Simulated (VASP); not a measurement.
Output of a VASP run:

File OUTCAR:
```
 ion  position               nearest neighbor table
   1  0.667  0.333  0.429-   3 2.66   3 2.66   3 2.66   2 3.47   2 3.47   2 3.47
   2  0.333  0.667  0.571-   3 2.66   3 2.66   3 2.66   1 3.47   1 3.47   1 3.47
   3  0.000  0.000  0.500-   1 2.66   2 2.66   2 2.66   1 2.66   1 2.66   2 2.66
  LATTYP: Found a hexagonal cell.
 ALAT       =     4.0284550923
 C/A-ratio  =     4.4880377765
 Subroutine PRICEL returns:
 Original cell was already a primitive cell.
 Subroutine GETGRP returns: Found 12 space group operations
The static configuration has the point symmetry D_3d.
The dynamic configuration has the point symmetry D_3d.
 Subroutine INISYM returns: Found 12 space group operations
 Subroutine IBZKPT returns following result:
 Found     19 irreducible k-points:

 Following reciprocal coordinates:
            Coordinates               Weight
  0.000000  0.000000  0.000000      1.000000
  0.083333 -0.000000  0.000000      6.000000
  0.166667 -0.000000  0.000000      6.000000
  0.250000 -0.000000  0.000000      6.000000
  0.333333 -0.000000  0.000000      6.000000
  0.416667 -0.000000  0.000000      6.000000
  0.500000 -0.000000  0.000000      3.000000
  0.083333  0.083333  0.000000      6.000000
  0.166667  0.083333  0.000000     12.000000
  0.250000  0.083333  0.000000     12.000000
  0.333333  0.083333  0.000000     12.000000
  0.416667  0.083333  0.000000     12.000000
  0.166667  0.166667  0.000000      6.000000
  0.250000  0.166667  0.000000     12.000000
  0.333333  0.166667  0.000000     12.000000
  0.416667  0.166667  0.000000      6.000000
  0.250000  0.250000  0.000000      6.000000
  0.333333  0.250000  0.000000     12.000000
  0.333333  0.333333  0.000000      2.000000
   k-points           NKPTS =     19   k-points in BZ     NKDIM =     19   number of bands    NBANDS=     15
   number of dos      NEDOS =    301   number of ions     NIONS =      3
   total plane-waves  NPLWV =  36000
   dimension x,y,z NGX =    20 NGY =   20 NGZ =   90
   dimension x,y,z NGXF=    40 NGYF=   40 NGZF=  180
   ions per type =               2   1
   PREC   = normal    normal or accurate (medium, high low for compatibility)
   ISTART =      0    job   : 0-new  1-cont  2-samecut
   ICHARG =      2    charge: 1-file 2-atom 10-const
   ISPIN  =      1    spin polarized calculation?
   LNONCOLLINEAR =      F non collinear calculations
   LSORBIT =      F    spin-orbit coupling
   INIWAV =      1    electr: 0-lowe 1-rand  2-diag
   ENCUT  =  400.0 eV  29.40 Ry    5.42 a.u.   6.57  6.57 29.48*2*pi/ulx,y,z
   NELM   =    100;   NELMIN=  4; NELMDL= -5     # of ELM steps
   EDIFF  = 0.1E-04   stopping-criterion for ELM
   LREAL  =      F    real-space projection
   NLSPLINE    = F    spline interpolate recip. space projectors
   LMAXMIX     =    6 max onsite mixed and CHGCAR
   VOSKOWN=      0    Vosko Wilk Nusair interpolation
   EDIFFG = -.3E-01   stopping-criterion for IOM
   NSW    =     50    number of steps for IOM
   NBLOCK =      1;   KBLOCK =     50    inner block; outer block
   IBRION =      2    ionic relax: 0-MD 1-quasi-New 2-CG
   NFREE  =      1    steps in history (QN), initial steepest desc. (CG)
   ISIF   =      4    stress and relaxation
   ISYM   =      2    0-nonsym 1-usesym 2-fastsym
   TEIN   =    0.0    initial temperature
   TEBEG  =    0.0;   TEEND  =   0.0 temperature during run
   SMASS  =  -3.00    Nose mass-parameter (am)
   PSTRESS=    0.0 pullay stress
   NELECT =      22.0000    total number of electrons
   EFERMI =   0.00;   METHOD = LEGACY
   ISMEAR =     1;   SIGMA  =   0.10  broadening in eV -4-tet -1-fermi 0-gaus
   IALGO  =     38    algorithm
   LDIAG  =      T    sub-space diagonalisation (order eigenvalues)
   IMIX   =      4    mixing-type and parameters
     AMIX     =   0.40;   BMIX     =  1.00
     AMIX_MAG =   1.60;   BMIX_MAG =  1.00
     AMIN     =   0.10
   GGA     = CA    functional components
   VOSKOWN =     0    Vosko Wilk Nusair interpolation
   LHFCALC =     F    Hartree Fock is set to
...
```

**OSZICAR**
```
...
DAV:   2    -0.159754932046E+02    0.42467E-01   -0.10064E-01   675   0.245E+00    0.714E-01
DAV:   3    -0.159674591225E+02    0.80341E-02   -0.15152E-02   752   0.955E-01    0.337E-01
DAV:   4    -0.159615631838E+02    0.58959E-02   -0.12256E-02   759   0.658E-01    0.296E-01
DAV:   5    -0.159616404267E+02   -0.77243E-04   -0.12631E-03   754   0.258E-01    0.140E-01
DAV:   6    -0.159617623249E+02   -0.12190E-03   -0.28030E-04   703   0.161E-01    0.405E-02
DAV:   7    -0.159621924732E+02   -0.43015E-03   -0.20444E-04   640   0.634E-02    0.272E-02
DAV:   8    -0.159626683528E+02   -0.47588E-03   -0.16896E-04   689   0.484E-02    0.187E-02
DAV:   9    -0.159629694740E+02   -0.30112E-03   -0.13527E-04   675   0.374E-02    0.739E-03
DAV:  10    -0.159630357957E+02   -0.66322E-04   -0.25465E-05   609   0.145E-02    0.108E-02
DAV:  11    -0.159630514910E+02   -0.15695E-04   -0.37351E-06   586   0.630E-03    0.619E-03
DAV:  12    -0.159630595353E+02   -0.80444E-05   -0.41563E-06   544   0.643E-03
   4 F= -.15963060E+02 E0= -.15963195E+02  d E =-.560045E-01
       N       E                     dE             d eps       ncg     rms          rms(c)
DAV:   1    -0.159631703174E+02   -0.11883E-03   -0.37295E-03   738   0.431E-01    0.515E-02
DAV:   2    -0.159630958896E+02    0.74428E-04   -0.18563E-04   675   0.107E-01    0.342E-02
DAV:   3    -0.159630825297E+02    0.13360E-04   -0.24200E-05   579   0.390E-02    0.161E-02
DAV:   4    -0.159630703713E+02    0.12158E-04   -0.26979E-05   674   0.317E-02    0.132E-02
DAV:   5    -0.159630692292E+02    0.11421E-05   -0.27943E-06   579   0.127E-02
   5 F= -.15963069E+02 E0= -.15963205E+02  d E =-.560142E-01
       N       E                     dE             d eps       ncg     rms          rms(c)
DAV:   1    -0.159671223889E+02   -0.40520E-02   -0.18805E-01   591   0.280E+00    0.573E-01
DAV:   2    -0.159655235613E+02    0.15988E-02   -0.75880E-03   633   0.669E-01    0.160E-01
DAV:   3    -0.159650760448E+02    0.44752E-03   -0.64183E-04   733   0.205E-01    0.103E-01
DAV:   4    -0.159648632527E+02    0.21279E-03   -0.33636E-04   731   0.107E-01    0.794E-02
DAV:   5    -0.159648105410E+02    0.52712E-04   -0.96566E-05   781   0.606E-02    0.213E-02
DAV:   6    -0.159648137329E+02   -0.31919E-05   -0.97321E-06   523   0.164E-02
   6 F= -.15964814E+02 E0= -.15964950E+02  d E =-.174450E-02
       N       E                     dE             d eps       ncg     rms          rms(c)
DAV:   1    -0.159715633146E+02   -0.67528E-02   -0.48058E-01   591   0.448E+00    0.928E-01
DAV:   2    -0.159673508330E+02    0.42125E-02   -0.19404E-02   612   0.107E+00    0.261E-01
DAV:   3    -0.159661819952E+02    0.11688E-02   -0.16415E-03   763   0.324E-01    0.168E-01
DAV:   4    -0.159656098382E+02    0.57216E-03   -0.88223E-04   696   0.171E-01    0.128E-01
DAV:   5    -0.159654789938E+02    0.13084E-03   -0.25795E-04   780   0.954E-02    0.362E-02
DAV:   6    -0.159655025994E+02   -0.23606E-04   -0.30774E-05   513   0.276E-02    0.960E-03
DAV:   7    -0.159655446982E+02   -0.42099E-04   -0.10702E-05   495   0.179E-02    0.424E-03
DAV:   8    -0.159656008913E+02   -0.56193E-04   -0.14832E-05   511   0.174E-02    0.421E-03
DAV:   9    -0.159656230740E+02   -0.22183E-04   -0.27038E-06   544   0.804E-03    0.223E-03
DAV:  10    -0.159656373399E+02   -0.14266E-04   -0.22532E-06   502   0.521E-03    0.105E-03
DAV:  11    -0.159656408407E+02   -0.35008E-05   -0.21038E-07   600   0.233E-03
   7 F= -.15965641E+02 E0= -.15965776E+02  d E =-.257161E-02
```

### OUTCAR
```
------------------------ aborting loop because EDIFF is reached ----------------------------------------
  FORCE on cell =-STRESS in cart. coord.  units (eV):
  Direction    XX          YY          ZZ          XY          YZ          ZX
  --------------------------------------------------------------------------------------
  Total        0.0430149      0.0430149      0.0067943      0.0000000     -0.0000000      0.0000000
  in kB        0.2712231      0.2712231      0.0428401      0.0000000     -0.0000000      0.0000000
  external PRESSURE =       0.1950954 kB  Pullay stress =       0.0000000 kB
  volume of cell :      254.10
      direct lattice vectors                 reciprocal lattice vectors
     3.938558587 -0.000000000  0.000000000     0.253899994  0.146589244  0.000000000
    -1.969279293  3.410891455 -0.000000000     0.000000000  0.293178488  0.000000000
     0.000000000 -0.000000000 18.914612979    -0.000000000  0.000000000  0.052869176
  FREE ENERGIE OF THE ION-ELECTRON SYSTEM (eV)
  ---------------------------------------------------
  free  energy   TOTEN  =       -15.9656408407 eV

  energy  without entropy=      -15.9660478079  energy(sigma->0) =      -15.96577650

 reached required accuracy - stopping structural energy minimisation
```
(Selected blocks of OUTCAR.)

**POSCAR**
```
PtTe2 monolayer
1
    4.0284550923     0.0000000000     0.0000000000
   -2.0142275461     3.4887440712     0.0000000000
    0.0000000000     0.0000000000    18.0798586351
Te Pt
2 1
Direct
  0.6666670000   0.3333330000   0.4289140000
  0.3333330000   0.6666670000   0.5710860000
  0.0000000000   0.0000000000   0.5000000000
```

Problem. Reconstruct the remaining input files.

Solution. This is not unique; one that fits is the input of the run itself, LDA (Ceperley-Alder, Perdew-Zunger), plane waves, VASP's LDA PAW potentials (set 64).

### KPOINTS
```
Automatic mesh
0
Gamma
12 12 1
0 0 0
```

**INCAR**
```
SYSTEM = PtTe2 monolayer
PREC = Normal; ENCUT = 400; LREAL = F
LASPH = T
EDIFF = 1E-5; NELM = 100; NELMIN = 4
ALGO = Normal; LMAXMIX = 6
ISMEAR = 1; SIGMA = 0.1
IBRION = 2; NSW = 50; ISIF = 4
EDIFFG = -0.03
LWAVE = T; LCHARG = F
```

POTCAR, in this order: Te Pt (LDA.64 set). Program: vasp_std.

The cell is a sheet with vacuum, built from PtTe2 (1T layered).
